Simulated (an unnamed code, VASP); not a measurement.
# Ta (Ta(100) slab): VASP beside the unnamed code

One calculation is typed for both programs; each brings its own data sets. How far apart do they land? The cell is taken from a series of runs on this material, whose earlier steps may have relaxed, scaled, displaced or heated it; both programs get it as it stands.

Main program and level: unnamed code; plane waves, with VASP 6.6.1 beside it; PBE.

**1. Starting point**

The cell holds 32 atoms: 32 Ta. Cell: a = 6.640 Å, b = 6.640 Å, c = 26.620 Å, α = 90.0°, β = 90.0°, γ = 90.0°. It derives from Ta. Slab of Ta cut on (1 0 0), 11.6 A thick, 2 x 2 surface cells, both faces free; (so at first; earlier steps may have moved the atoms). Lattice constants are starting values near those of PBE. Vacuum lies along c.

**2. The unnamed code: single point, PBE**

The unnamed code runs on its default PAW (the set named soft_2) files.

With cell and atoms fixed, the geometry can't cause a difference; cores, projectors, grids and the points listed under the comparison can.

input.yaml

```yaml
crystal:
  lattice:
    - [6.64, 0.0, 0.0]
    - [0.0, 6.64, 0.0]
    - [0.0, 0.0, 26.62]
  atoms:
    - { symbol: Ta, position: [0.25, 0.25, 0.28896] }
    - { symbol: Ta, position: [1.0, 1.0, 0.34306] }
    - { symbol: Ta, position: [0.25, 0.25, 0.40554] }
    - { symbol: Ta, position: [0.0, 0.0, 0.46965] }
    - { symbol: Ta, position: [0.25, 0.25, 0.53035] }
    - { symbol: Ta, position: [1.0, 0.0, 0.59446] }
    - { symbol: Ta, position: [0.25, 0.25, 0.65694] }
    - { symbol: Ta, position: [0.0, 0.0, 0.71104] }
    - { symbol: Ta, position: [0.25, 0.75, 0.28896] }
    - { symbol: Ta, position: [1.0, 0.5, 0.34306] }
    - { symbol: Ta, position: [0.25, 0.75, 0.40554] }
    - { symbol: Ta, position: [0.0, 0.5, 0.46965] }
    - { symbol: Ta, position: [0.25, 0.75, 0.53035] }
    - { symbol: Ta, position: [1.0, 0.5, 0.59446] }
    - { symbol: Ta, position: [0.25, 0.75, 0.65694] }
    - { symbol: Ta, position: [0.0, 0.5, 0.71104] }
    - { symbol: Ta, position: [0.75, 0.25, 0.28896] }
    - { symbol: Ta, position: [0.5, 1.0, 0.34306] }
    - { symbol: Ta, position: [0.75, 0.25, 0.40554] }
    - { symbol: Ta, position: [0.5, 0.0, 0.46965] }
    - { symbol: Ta, position: [0.75, 0.25, 0.53035] }
    - { symbol: Ta, position: [0.5, 0.0, 0.59446] }
    - { symbol: Ta, position: [0.75, 0.25, 0.65694] }
    - { symbol: Ta, position: [0.5, 0.0, 0.71104] }
    - { symbol: Ta, position: [0.75, 0.75, 0.28896] }
    - { symbol: Ta, position: [0.5, 0.5, 0.34306] }
    - { symbol: Ta, position: [0.75, 0.75, 0.40554] }
    - { symbol: Ta, position: [0.5, 0.5, 0.46965] }
    - { symbol: Ta, position: [0.75, 0.75, 0.53035] }
    - { symbol: Ta, position: [0.5, 0.5, 0.59446] }
    - { symbol: Ta, position: [0.75, 0.75, 0.65694] }
    - { symbol: Ta, position: [0.5, 0.5, 0.71104] }
kpoints:
  mp_grid: { grid: [5, 5, 1] }
hamiltonian:
  xc: pbe
scf:
  occupations: { method: fermi_dirac, width: 0.1 }
output:
  forces: true
  populations: true
  dos:
    method: { smearing: { sigma: 0.08 } }
    de: 0.1
    projected: { site_lists: { Ta: [Ta] } }
  eigenvalues: true
  write_density: true
  write_potential: true
  volumetric_format: npy
```

Launch:

```sh
$ dft run input.yaml --threads 5 --pin off --max-ram 81920MiB --backend cuda --events-out ev --progress --plain --runs-dir out
```

Numbers of over 12 decimals in the logs are rounded to 6 here.

What it wrote:

```text
Engine: dft, x86_64-unknown-linux-gnu
Pseudopotentials: kind: paw
Pseudopotential: Ta, paw, valence charge 13, recommended cutoff 420 eV (normal), Ta.paw
Functional definition: PBE
  parameter kappa = 0.804
  parameter beta = 0.066725
  exchange = pbe_x(kappa = kappa, mu = beta*pi^2/3)
  correlation = pbe_c(beta = beta)
concurrent solve slots: 3 of 5 are kept, ahead of what memory takes: no pass of the eigensolver takes more rounds on 3
device memory: the entry about to start is reckoned to put 10.9 GiB on a device that reports 68.9 GiB free
GPU FFT provider: cuFFT
GPU libraries: cuBLAS 13.8.2, cuFFT 12.4.0, cuSOLVER 12.3.4
Crystal: 32 atoms, lattice volume = 1173.665 Å³
Basis set: ecut = 420 eV, 22905 PW (Γ), exchange–correlation on 90×90×360 points (8 copies of the dense FFT grid, shifted against one another)
Bands: 250, of which v1, the nominal top of the filled ones, is band 208 counted from 1 (207 counted from 0)
Symmetry: 64 space group operations
Space group: P4/nmm (ITA 129), of the structure as read, at distance tolerance 1.1e-4 Å
k-points: 6 of 25
Non-local potential: Ta, projectors of the file, l = 0: 3, l = 1: 2, l = 2: 2, l = 3: 1
PAW form: soft (Blöchl's): semilocal exchange-correlation on the pseudo side does not see the compensation charge
PAW one-centre angular grid: Ta, 590 points (default); XC on 64 Gauss nodes
Initial density: superposition of atomic densities (neutral atoms: chi_scale 0, normalization atom), corrected by the library's trained network
Initial wavefunctions: pseudopotential atomic-orbital guess
GPU buffer pool allocated for 364500 grid points (all kernels)
GPU transforms: local potential and band sums: pruned to the plane-wave sphere, on 45×45×180
Functional: x = pbe(κ = 0.804, μ = 0.219515), c = pbe(β = 0.066725)
SCF iter   1: F=—  HF=-317820.131143 eV  |F-HF|=—  |Δ(HF+E_count)|=         —  Δρ=1.20e-2  dr2=5.56e1  ethr=1.77e-3  ⟨swp⟩=11.3  Hψ=7778  notcnv=0  defer=1
preconditioner: auto → LDOS  [metal: Δε(μ)=0.016 eV  Ē_g=3.753 eV  σ=0.100 eV  W_gap=0.04  n_scr=246 (ndim 8)  ℏωp=13.7 eV  f_vac=0.441  D(μ)=26.56/eV (n_scr^D=156)  β→1.0]
SCF iter   2: F=—  HF=-317819.843015 eV  |F-HF|=—  |Δ(HF+E_count)|=   2.88e-1  Δρ=1.16e-2  dr2=3.37e1  ethr=1.77e-3  ⟨swp⟩=4.7  Hψ=2695  notcnv=0  defer=5
SCF iter   3: F=—  HF=-317818.900656 eV  |F-HF|=—  |Δ(HF+E_count)|=   9.42e-1  Δρ=2.61e-3  dr2=1.15e0  ethr=1.77e-3  ⟨swp⟩=3.3  Hψ=1937  notcnv=0  defer=1
SCF iter   4: F=—  HF=-317818.879640 eV  |F-HF|=—  |Δ(HF+E_count)|=   2.10e-2  Δρ=4.11e-4  dr2=4.36e-3  ethr=2.76e-4  ⟨swp⟩=2.0  Hψ=1751  notcnv=0  defer=1
SCF iter   5: F=—  HF=-317818.879865 eV  |F-HF|=—  |Δ(HF+E_count)|=   2.25e-4  Δρ=1.78e-4  dr2=1.23e-3  ethr=1.05e-6  ⟨swp⟩=3.0  Hψ=3098  notcnv=0  defer=1
SCF iter   6: F=—  HF=-317818.880947 eV  |F-HF|=—  |Δ(HF+E_count)|=   1.08e-3  Δρ=1.52e-4  dr2=1.44e-3  ethr=2.95e-7  ⟨swp⟩=2.3  Hψ=2625  notcnv=0  defer=1
SCF iter   7: F=—  HF=-317818.882097 eV  |F-HF|=—  |Δ(HF+E_count)|=   1.15e-3  Δρ=2.40e-5  dr2=6.34e-5  ethr=2.95e-7  ⟨swp⟩=2.0  Hψ=2159  notcnv=0  defer=1
SCF iter   8: F=—  HF=-317818.881092 eV  |F-HF|=—  |Δ(HF+E_count)|=   1.01e-3  Δρ=6.17e-6  dr2=1.33e-6  ethr=1.52e-8  ⟨swp⟩=2.2  Hψ=2028  notcnv=0  defer=1
SCF iter   9: F=—  HF=-317818.881092 eV  |F-HF|=—  |Δ(HF+E_count)|=   1.28e-7  Δρ=2.27e-6  dr2=1.70e-7  ethr=3.19e-10  ⟨swp⟩=3.0  Hψ=2697  notcnv=0  defer=1
SCF iter  10: F=-317818.881092 eV  HF=-317818.881092 eV  |F-HF|=4.66e-10  |Δ(HF+E_count)|=   8.67e-9  Δρ=5.66e-7  dr2=9.77e-9  ethr=2.40e-11  ⟨swp⟩=19.2  Hψ=12396  notcnv=0
SCF 1 converged in 10 iterations: F = -317818.881092 eV  dr2 = 9.77e-9
  greatest PAW one-centre occupation: 1.000 electrons in one spin orbital (limit 2), on the Ta atom at site 30 (counted from 0), in its partial waves of l = 0
[...]
k-point 1: bands = [... 204 lower, 7.4817, 7.7892, 7.7967, 7.8053, 7.8162, 7.8162, 7.8347, 7.9096, ... 38 higher]
  k-point 2: bands = [... 204 lower, 7.2379, 7.2379, 7.3449, 7.4058, 7.4090, 7.6307, 7.6892, 7.7034, ... 38 higher]
  k-point 5: bands = [... 204 lower, 6.7985, 6.8728, 6.9058, 6.9875, 6.9875, 7.0080, 7.0332, 7.0479, ... 38 higher]
--- Löwdin populations: 32 sites ---
  site symbol       q [e]
     0     Ta     12.8893
     1     Ta     12.9808
     2     Ta     12.8338
     3     Ta     12.9269
     4     Ta     12.9269
     5     Ta     12.8338
     6     Ta     12.9808
     7     Ta     12.8893
     8     Ta     12.8893
     9     Ta     12.9808
    10     Ta     12.8338
    11     Ta     12.9269
    12     Ta     12.9269
    13     Ta     12.8338
    14     Ta     12.9808
    15     Ta     12.8893
    16     Ta     12.8893
    17     Ta     12.9808
    18     Ta     12.8338
    19     Ta     12.9269
    20     Ta     12.9269
    21     Ta     12.8338
    22     Ta     12.9808
    23     Ta     12.8893
    24     Ta     12.8893
    25     Ta     12.9808
    26     Ta     12.8338
    27     Ta     12.9269
    28     Ta     12.9269
    29     Ta     12.8338
    30     Ta     12.9808
    31     Ta     12.8893
  spilling = 0.007099 (of n_electrons = 416.000000)
```

Wall time 3.1 s (1 × NVIDIA H100 80GB HBM3 with 5 threads of AMD EPYC 7R13 (Zen 3), shared host); peak memory 1.7 GiB.

In the SCF lines HF is the Harris–Foulkes energy and dr2 the Hartree energy of the density residual, in eV; the loop may stop once dr2 is under the threshold and the program's other checks hold. Hψ counts applications of the Hamiltonian.

**3. VASP: single point, PBE**

The same cell, functional, mesh and smearing now go to VASP, with its own data sets.

Lines of VASP's logs that name or quote its potential files are left out.

INCAR

```
SYSTEM = Ta
PREC = Accurate
ENCUT = 400
EDIFF = 1E-06
NELM = 120
ISMEAR = -1
SIGMA = 0.1
LREAL = Auto
ALGO = Normal
GGA = PE
NBANDS = 204
LASPH = .TRUE.
LORBIT = 11
LWAVE = .FALSE.
LCHARG = .FALSE.
ISIF = 2
GGA_COMPAT = .FALSE.
KPAR = 4
```

POSCAR

```
Ta
1.0
    6.6400000000      0.0000000000      0.0000000000
    0.0000000000      6.6400000000      0.0000000000
    0.0000000000      0.0000000000     26.6200000000
Ta
32
Direct
    0.2500000000      0.2500000000      0.2889600000
    0.0000000000      1.0000000000      0.3430600000
    0.2500000000      0.2500000000      0.4055400000
    0.0000000000      1.0000000000      0.4696500000
    0.2500000000      0.2500000000      0.5303500000
    0.0000000000      1.0000000000      0.5944600000
    0.2500000000      0.2500000000      0.6569400000
    0.0000000000      1.0000000000      0.7110400000
    0.2500000000      0.7500000000      0.2889600000
    0.0000000000      0.5000000000      0.3430600000
    0.2500000000      0.7500000000      0.4055400000
    0.0000000000      0.5000000000      0.4696500000
    0.2500000000      0.7500000000      0.5303500000
    0.0000000000      0.5000000000      0.5944600000
    0.2500000000      0.7500000000      0.6569400000
    0.0000000000      0.5000000000      0.7110400000
    0.7500000000      0.2500000000      0.2889600000
    0.5000000000      1.0000000000      0.3430600000
    0.7500000000      0.2500000000      0.4055400000
    0.5000000000      1.0000000000      0.4696500000
    0.7500000000      0.2500000000      0.5303500000
    0.5000000000      1.0000000000      0.5944600000
    0.7500000000      0.2500000000      0.6569400000
    0.5000000000      1.0000000000      0.7110400000
    0.7500000000      0.7500000000      0.2889600000
    0.5000000000      0.5000000000      0.3430600000
    0.7500000000      0.7500000000      0.4055400000
    0.5000000000      0.5000000000      0.4696500000
    0.7500000000      0.7500000000      0.5303500000
    0.5000000000      0.5000000000      0.5944600000
    0.7500000000      0.7500000000      0.6569400000
    0.5000000000      0.5000000000      0.7110400000
```

KPOINTS

```
Automatic mesh
0
Gamma
5 5 1
0 0 0
```

The projector-augmented-wave data sets are Ta_pv (PBE family, release 64).

Launch:

```sh
$ mpirun -np 4 vasp_std
```

What it wrote:

```text
[banner, memory and clock lines left out]
running    4 mpi-ranks, on    1 nodes
[...]
LDA part: xc-table for (Slater+PW92), standard interpolation
 POSCAR, INCAR and KPOINTS ok, starting setup
[...]
entering main loop
       N       E                     dE             d eps       ncg     rms          rms(c)
DAV:   1     0.307921177886E+04    0.30792E+04   -0.17972E+05  3104   0.133E+03
DAV:   2    -0.219524732426E+03   -0.32987E+04   -0.32284E+04  2752   0.409E+02
DAV:   3    -0.389101602630E+03   -0.16958E+03   -0.16119E+03  3240   0.762E+01
DAV:   4    -0.396904258021E+03   -0.78027E+01   -0.75599E+01  3128   0.142E+01
[...]
DAV:  28    -0.364941483537E+03   -0.42767E-05   -0.45275E-07  1656   0.190E-03    0.663E-04
DAV:  29    -0.364941484555E+03   -0.10181E-05   -0.89414E-08  1464   0.579E-04    0.600E-04
DAV:  30    -0.364941485385E+03   -0.83051E-06   -0.10234E-07  1448   0.606E-04
   1 F= -.36494149E+03 E0= -.36442927E+03  d E =-.102442E+01
```

Parts of OUTCAR (step 3):

```text
  Total       -6.7155187     -6.7155187      0.8705149      0.0000000      0.0000000      0.0000000
  in kB       -9.1673948     -9.1673948      1.1883451      0.0000000      0.0000000      0.0000000
  external PRESSURE =      -5.7154815 kB  Pullay stress =       0.0000000 kB

 POSITION                                       TOTAL-FORCE (eV/Angst)
 -----------------------------------------------------------------------------------
      1.66000      1.66000      7.69212        -0.000000     -0.000000     -0.061686
      0.00000      0.00000      9.13226        -0.000000      0.000000      0.045389
      1.66000      1.66000     10.79547         0.000000     -0.000000      0.019834
      0.00000      0.00000     12.50208         0.000000     -0.000000     -0.023156
      1.66000      1.66000     14.11792        -0.000000     -0.000000      0.023156
      0.00000      0.00000     15.82453        -0.000000     -0.000000     -0.019834
      1.66000      1.66000     17.48774         0.000000      0.000000     -0.045389
      0.00000      0.00000     18.92788         0.000000     -0.000000      0.061686
      1.66000      4.98000      7.69212        -0.000000     -0.000000     -0.061686
      0.00000      3.32000      9.13226        -0.000000      0.000000      0.045389
      1.66000      4.98000     10.79547         0.000000      0.000000      0.019834
      0.00000      3.32000     12.50208        -0.000000     -0.000000     -0.023156
      1.66000      4.98000     14.11792        -0.000000      0.000000      0.023156
      0.00000      3.32000     15.82453        -0.000000      0.000000     -0.019834
[...]
-----------------------------------------------------------------------------------
    total drift:                                0.000000      0.000000     -0.000000

  FREE ENERGIE OF THE ION-ELECTRON SYSTEM (eV)
  ---------------------------------------------------
  free  energy   TOTEN  =      -364.9414853855 eV

  energy  without entropy=     -363.9170630188  energy(sigma->0) =     -364.42927420

[... 3 further parts left out ...]
[key lines of the parts left out:]
E-fermi :   0.9714
```

**4. Side by side**

Known differences besides the potentials themselves: the data sets hold 416 valence electrons in the unnamed code (on its default PAW (the set named soft_2) files) and 352 in VASP; the cutoff is 420 eV in the unnamed code and 400 eV in VASP (PREC = Accurate, projectors in real space). Total energies have different zeros and are not compared.

Forces on 7 of the 32 atoms, those with the largest forces and the largest differences (eV/Å; atoms numbered as in POSCAR):

| atom | unnamed code x, y, z | VASP x, y, z |
| --- | --- | --- |
| Ta1 | 0.000, 0.000, -0.057 | 0.000, 0.000, -0.062 |
| Ta8 | 0.000, 0.000, 0.057 | 0.000, 0.000, 0.062 |
| Ta9 | 0.000, 0.000, -0.057 | 0.000, 0.000, -0.062 |
| Ta16 | 0.000, 0.000, 0.057 | 0.000, 0.000, 0.062 |
| Ta24 | 0.000, 0.000, 0.057 | 0.000, 0.000, 0.062 |
| Ta25 | 0.000, 0.000, -0.057 | 0.000, 0.000, -0.062 |
| Ta32 | 0.000, 0.000, 0.057 | 0.000, 0.000, 0.062 |

The forces differ by 1.4 meV/Å r.m.s., which is 5.7 % of the r.m.s. force of 0.024 eV/Å (both taken over all components). Where the cell holds vacuum, a pressure given here is an average over it and none of the material.

**5. Outcome**

```yaml
r_m_s_force_difference_single_point_pbe: 1.4 meV/Å
```

What this shows: The r.m.s. force difference is 1.4 meV/Å (single point, PBE), within the 12 meV/Å picked in this series as the mark of a large difference. The data sets hold unlike numbers of valence electrons (416 in the unnamed code and 352 in VASP), so part of the differences may come from the potentials. Such differences can come from data sets, numerical settings and the points named under the comparisons, not from the functional's error against experiment.

[Lines on the potential files, build, host, timing and source positions are cut from VASP's logs without a mark.]

[Logs are printed without paths, hosts, clocks, repeated set-up lines and the standing remarks that a program may print on its own settings, such as how far it seeks lower states.]

[Hosts, paths, dates, database ids (printed as entryN), source tags and the programs' standing remarks are cut or masked in the printed files.]

[VASP runs that did not converge can be left out without a line of their own.]
